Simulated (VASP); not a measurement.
These are PBEsol GGA, VASP's PBE PAW potentials (set 64) (plane waves; VASP) values and carry that method's errors.

Input for VASP

KPOINTS:
```
Automatic mesh
0
Gamma
12 12 12
0 0 0
```

POSCAR:
```
Cs
1.0
 -2.2265980442   2.2265980442   2.2265980442
  2.2265980442  -2.2265980442   2.2265980442
  2.2265980442   2.2265980442  -2.2265980442
Cs
1
Direct
  0.0000000000   0.0000000000   0.0000000000
```

**INCAR**
```
SYSTEM  =  Cs
PREC  =  Accurate; ENCUT  =  500; LREAL  =  .FALSE.
LASPH  =  .TRUE.
EDIFF  =  1E-6; NELM  =  100; ALGO  =  Normal
LMAXMIX  =  4
ISMEAR  =  1; SIGMA  =  0.1
GGA  =  PS
IBRION  =  2; NSW  =  40; ISIF  =  3
EDIFFG  =  -0.02; PSTRESS  =  100
LWAVE  =  .FALSE.; LCHARG  =  .FALSE.
```

POTCAR, in this order: Cs_sv (PBE.64 set). Program: vasp_std.

Output of the run:

### OUTCAR
```
 ion  position               nearest neighbor table
   1  0.000  0.000  0.000-
  LATTYP: Found a body centered cubic cell.
 ALAT       =     4.4531960884
 Subroutine PRICEL returns:
 Original cell was already a primitive cell.
 Subroutine GETGRP returns: Found 48 space group operations
The static configuration has the point symmetry O_h .
The dynamic configuration has the point symmetry O_h .
 Subroutine INISYM returns: Found 48 space group operations
 Subroutine IBZKPT returns following result:
 Found     72 irreducible k-points:

 Following reciprocal coordinates:
            Coordinates               Weight
  0.000000  0.000000  0.000000      1.000000
  0.083333  0.000000  0.000000     12.000000
  0.166667  0.000000  0.000000     12.000000
  0.250000  0.000000  0.000000     12.000000
  0.333333  0.000000  0.000000     12.000000
  0.416667  0.000000  0.000000     12.000000
  0.500000  0.000000  0.000000      6.000000
  0.083333  0.083333  0.000000     24.000000
  0.166667  0.083333  0.000000     48.000000
  0.250000  0.083333  0.000000     48.000000
...
```

**OSZICAR**
```
       N       E                     dE             d eps       ncg     rms          rms(c)
DAV:   1     0.428380122609E+02    0.42838E+02   -0.37719E+03  1152   0.865E+02
DAV:   2     0.144927182639E+01   -0.41389E+02   -0.40980E+02  1528   0.130E+02
DAV:   3    -0.304295662504E+00   -0.17536E+01   -0.17474E+01  1408   0.320E+01
DAV:   4    -0.310772898620E+00   -0.64772E-02   -0.64770E-02  1888   0.218E+00
DAV:   5    -0.310775742492E+00   -0.28439E-05   -0.28436E-05  1456   0.333E-02    0.762E-01
DAV:   6    -0.277082184327E+00    0.33694E-01   -0.46146E-02  1304   0.124E+00    0.358E-01
DAV:   7    -0.267011388805E+00    0.10071E-01   -0.37211E-02  1304   0.112E+00    0.107E-01
DAV:   8    -0.266982434867E+00    0.28954E-04   -0.20032E-04  1656   0.143E-01    0.946E-03
DAV:   9    -0.266980085527E+00    0.23493E-05   -0.11778E-06  1712   0.107E-02    0.517E-03
DAV:  10    -0.266977780027E+00    0.23055E-05   -0.84506E-07  1200   0.909E-03    0.956E-04
DAV:  11    -0.266977967243E+00   -0.18722E-06   -0.28486E-08   856   0.137E-03
   1 F= 0.24889945E+01 E0= 0.24893116E+01  d E =0.248899E+01
       N       E                     dE             d eps       ncg     rms          rms(c)
DAV:   1    -0.245711802579E+01   -0.21901E+01   -0.55293E+01  1152   0.530E+01    0.669E+00
DAV:   2    -0.482160270808E+00    0.19750E+01   -0.28303E+00  1152   0.102E+01    0.305E+00
DAV:   3     0.479379712755E-01    0.53010E+00   -0.20016E+00  1216   0.867E+00    0.703E-01
DAV:   4     0.510388930157E-01    0.31009E-02   -0.12232E-02  1304   0.107E+00    0.322E-01
DAV:   5     0.509044324705E-01   -0.13446E-03   -0.17010E-03  1248   0.307E-01    0.781E-02
DAV:   6     0.509417147711E-01    0.37282E-04   -0.36406E-05  1384   0.599E-02    0.159E-02
DAV:   7     0.509435480161E-01    0.18332E-05   -0.18857E-06  1336   0.126E-02    0.239E-03
DAV:   8     0.509433177216E-01   -0.23029E-06   -0.38371E-08   648   0.206E-03
   2 F= 0.22948940E+01 E0= 0.22957191E+01  d E =-.194101E+00
       N       E                     dE             d eps       ncg     rms          rms(c)
DAV:   1    -0.306772530013E+00   -0.35772E+00   -0.11890E+01  1152   0.237E+01    0.312E+00
DAV:   2     0.121591194084E+00    0.42836E+00   -0.59963E-01  1160   0.490E+00    0.140E+00
DAV:   3     0.235886321508E+00    0.11430E+00   -0.42359E-01  1224   0.407E+00    0.296E-01
DAV:   4     0.236380943583E+00    0.49462E-03   -0.18404E-03  1328   0.419E-01    0.153E-01
DAV:   5     0.236363556894E+00   -0.17387E-04   -0.32264E-04  1232   0.133E-01    0.381E-02
DAV:   6     0.236361569523E+00   -0.19874E-05   -0.44879E-06  1488   0.204E-02    0.862E-03
DAV:   7     0.236362430346E+00    0.86082E-06   -0.18400E-07   680   0.527E-03
   3 F= 0.22706370E+01 E0= 0.22705358E+01  d E =-.218358E+00
       N       E                     dE             d eps       ncg     rms          rms(c)
DAV:   1     0.157712868991E+00   -0.78649E-01   -0.63872E-01  1152   0.527E+00    0.713E-01
DAV:   2     0.180694960695E+00    0.22982E-01   -0.32672E-02  1160   0.118E+00    0.322E-01
DAV:   3     0.187007217518E+00    0.63123E-02   -0.23888E-02  1224   0.967E-01    0.623E-02
DAV:   4     0.187047766497E+00    0.40549E-04   -0.80925E-05  1320   0.888E-02    0.362E-02
DAV:   5     0.187059172999E+00    0.11407E-04   -0.21267E-05  1184   0.345E-02    0.892E-03
DAV:   6     0.187058792186E+00   -0.38081E-06   -0.39201E-07   752   0.539E-03
   4 F= 0.22692241E+01 E0= 0.22691874E+01  d E =-.219770E+00
       N       E                     dE             d eps       ncg     rms          rms(c)
DAV:   1     0.197300312293E+00    0.10241E-01   -0.41259E-02  1152   0.135E+00    0.181E-01
DAV:   2     0.198776916306E+00    0.14766E-02   -0.20880E-03  1160   0.296E-01    0.817E-02
DAV:   3     0.199178335594E+00    0.40142E-03   -0.15202E-03  1216   0.244E-01    0.161E-02
DAV:   4     0.199178530891E+00    0.19530E-06   -0.54024E-06  1312   0.229E-02
   5 F= 0.22691297E+01 E0= 0.22690676E+01  d E =-.219865E+00
```

### OUTCAR
```
------------------------ aborting loop because EDIFF is reached ----------------------------------------
  FORCE on cell =-STRESS in cart. coord.  units (eV):
  Direction    XX          YY          ZZ          XY          YZ          ZX
  --------------------------------------------------------------------------------------
  Total        2.0788833      2.0788833      2.0788833     -0.0000000     -0.0000000     -0.0000000
  in kB      100.4315170    100.4315170    100.4315170     -0.0000000     -0.0000000     -0.0000000
  external PRESSURE =       0.4315170 kB  Pullay stress =     100.0000000 kB
  volume of cell :       33.16
      direct lattice vectors                 reciprocal lattice vectors
    -2.023967627  2.023967627  2.023967627     0.000000000  0.247039524  0.247039524
     2.023967627 -2.023967627  2.023967627     0.247039524  0.000000000  0.247039524
     2.023967627  2.023967627 -2.023967627     0.247039524  0.247039524  0.000000000
 POSITION                                       TOTAL-FORCE (eV/Angst)
 -----------------------------------------------------------------------------------
      0.00000      0.00000     -0.00000         0.000000      0.000000     -0.000000
 -----------------------------------------------------------------------------------
    total drift:                                0.000000     -0.000000      0.000000
  FREE ENERGIE OF THE ION-ELECTRON SYSTEM (eV)
  ---------------------------------------------------
  free  energy   TOTEN  =         0.1991785309 eV

  energy  without entropy=        0.1989922492  energy(sigma->0) =        0.19911644
  enthalpy is  TOTEN    =         2.2691296699 eV   P V=        2.0699511390

 reached required accuracy - stopping structural energy minimisation
```
(Selected blocks of OUTCAR.)

File CONTCAR:
```
Cs
   1.00000000000000
    -2.0239676268221785    2.0239676268221785    2.0239676268221785
     2.0239676268221785   -2.0239676268221785    2.0239676268221785
     2.0239676268221785    2.0239676268221785   -2.0239676268221785
  Cs
     1
Direct
     0.0000000000000000    0.0000000000000000    0.0000000000000000
```

### OUTCAR
```
 val. band max:        5.8897566569   @ k =   0.2500   0.0000   0.0000

 cond. band min:       5.9242324733   @ k =   0.2500   0.0833   0.0000


 Fermi energy:         5.9164583850

 k-point     1 :       0.0000    0.0000    0.0000
  band No.  band energies     occupation
      1     -18.7662      2.00000
      2      -3.2530      2.00000
      3      -3.2530      2.00000
      4      -3.2530      2.00000
      5       4.7549      2.00000
      6       9.1293      0.00000
      7       9.1293      0.00000
      8       9.1293      0.00000

 k-point     2 :       0.0833    0.0000    0.0000
  band No.  band energies     occupation
      1     -18.7162      2.00000
      2      -3.5999      2.00000
      3      -3.3439      2.00000
      4      -3.2626      2.00000
      5       5.1295      2.00000
      6       8.8328      0.00000
      7       8.9826      0.00000
      8       9.4560      0.00000

 k-point     3 :       0.1667    0.0000    0.0000
  band No.  band energies     occupation
      1     -18.5754      2.00000
      2      -4.4312      2.00000
      3      -3.5786      2.00000
      4      -3.2893      2.00000
      5       5.8415      1.95206
      6       8.2022      0.00000
      7       8.5976      0.00000
      8      10.3948      0.00000

 k-point     4 :       0.2500    0.0000    0.0000
  band No.  band energies     occupation
      1     -18.3718      2.00000
      2      -5.3993      2.00000
      3      -3.8724      2.00000
      4      -3.3266      2.00000
      5       5.8898      1.43457
      6       7.5617     -0.00000
      7       8.9845      0.00000
      8      11.3409      0.00000

 k-point     5 :       0.3333    0.0000    0.0000
  band No.  band energies     occupation
      1     -18.1529      2.00000
      2      -6.2569      2.00000
      3      -4.1412      2.00000
      4      -3.3652      2.00000
      5       5.3916      2.00000
      6       7.0552     -0.00000
      7      10.0969      0.00000
...
```

Energy and stress use the plane-wave basis of the starting cell. Unless said otherwise, spin-orbit coupling is left out, though it shifts the bands of the heavy elements here.

The material is the element Cs in the bcc structure. This run relaxes it under an external pressure of 10 GPa. Real caesium leaves bcc for other structures well below this pressure, so the compressed bcc cell is hypothetical. Symmetry was kept, so distortions that lower it aren't found.
